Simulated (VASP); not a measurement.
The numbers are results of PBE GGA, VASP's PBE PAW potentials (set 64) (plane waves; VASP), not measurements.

Input for VASP

**INCAR**
```
# general
SYSTEM =ZnSe
PREC   =Accurate
ENCUT  =400   # plane-wave cut-off (eV)
LREAL  =F
LASPH  =T   # aspherical one-centre terms

# electronic loop
EDIFF  =1E-6   # SCF stop (eV)
NELM   =100
ALGO   =Normal   # blocked Davidson
LMAXMIX=4

# smearing
ISMEAR =0   # Gaussian
SIGMA  =0.05

# functional
GGA    =PE   # PBE

# ions
IBRION =2   # conjugate gradients
NSW    =60   # most ionic steps
ISIF   =3   # ions, shape and volume
EDIFFG =-0.01   # ionic stop

# output
LWAVE  =F
LCHARG =F
```

File KPOINTS:
```
Automatic mesh
0
Gamma
7 7 7
0 0 0
```

### POSCAR
```
ZnSe
1
   -0.0000000000     2.8671467969     2.8671467969
    2.8671467969     0.0000000000     2.8671467969
    2.8671467969     2.8671467969    -0.0000000000
Zn Se
1 1
Direct
  1.0000000000   0.0000000000   1.0000000000
  0.2500000000   0.2500000000   0.2500000000
```

POTCAR, in this order: Zn Se (PBE.64 set). Program: vasp_std.

Question: What will the output report for the number of irreducible k-points (NKPTS), largest plane-wave count, number of space-group operations, FFT grid (NGX, NGY, NGZ)?

Answer: 
```yaml
number of irreducible k-points (NKPTS): 20
largest_plane_wave_count: 881
number_of_space_group_operations: 24
FFT grid (NGX, NGY, NGZ): 28 × 28 × 28
```

The compound is ZnSe in the zinc blende structure. It was relaxed first. The start is the result of an earlier pass.
